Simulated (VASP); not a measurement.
Zr2SnSb3, 6 atoms in the cell. The typed cell holds 6 atoms: a = 4.083 Å, b = 4.042 Å, c = 8.643 Å, α = 94.40°, β = 86.15°, γ = 91.52°. The cell was built by a generator and needn't be a form met in nature.

```yaml
Program: VASP 6.6.1
Task: single point
Functional: PBEsol
Potentials_or_basis: VASP PAW PBE potentials, release 64 (Sn_d, Zr_sv, Sb)
Cutoff: 520 eV
k_mesh: 5 × 5 × 2, shifted
Occupations: fermi-dirac, width 0.08 eV
Spin: no spin polarisation
Dipole_correction: no
Further_INCAR_settings: ALGO = Fast; EDIFF = 1e-07; NBANDS = 36
```

Potentials or basis: VASP PAW PBE potentials, release 64 (Sn_d, Zr_sv, Sb).

The run is started by

```bash
$ cat potpaw_PBE.64/Sn_d/POTCAR potpaw_PBE.64/Zr_sv/POTCAR potpaw_PBE.64/Sb/POTCAR > POTCAR
$ mpirun -np 1 vasp_std > vasp.out
```

Hardware: 1 thread of AMD EPYC 7R13 Processor (Zen 3), on a shared host.

Estimate the wall time of this run.

Wall time 11 min on 1 thread of AMD EPYC 7R13 Processor (Zen 3) (shared host), peak memory 0.28 GiB. Counts: scf iterations 58, k points 26.
